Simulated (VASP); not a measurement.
```xyz
1
Lattice="0.0000 1.5874 1.5874 1.5874 0.0000 1.5874 1.5874 1.5874 0.0000" Properties=species:S:1:pos:R:3 pbc="T T T"
O      0.0000     0.0000     0.0000
```

Computed with r2SCAN meta-GGA, VASP's PBE PAW potentials (set 64) (plane waves; VASP). Settings: 520 eV cut-off, 13×13×13 Γ-centred mesh, Gaussian smearing of 0.050 eV, potentials O, no spin polarisation (magnetic states weren't tried).

Energy and stress use the plane-wave basis of the starting cell.

Question: The ions, cell shape and volume are relaxed. Predict the relaxed structure.

Answer: 
```xyz
1
Lattice="0.0000 1.5668 1.5668 1.5668 0.0000 1.5668 1.5668 1.5668 0.0000" Properties=species:S:1:pos:R:3 pbc="T T T"
O      0.0000     0.0000     0.0000
```
Space group Fm-3m (225), at a tolerance of 0.03 Å.

Question: How do energy and volume change from the first to the last step?

Answer: The energy (σ→0) changes by -6.2 meV/atom and the volume by -3.9 %, in 3 ionic steps.

The structure was generated: O was put into the fcc type (Fm-3m), which need not be its known phase. This run relaxes it. Symmetry was kept, so distortions that lower it aren't found.
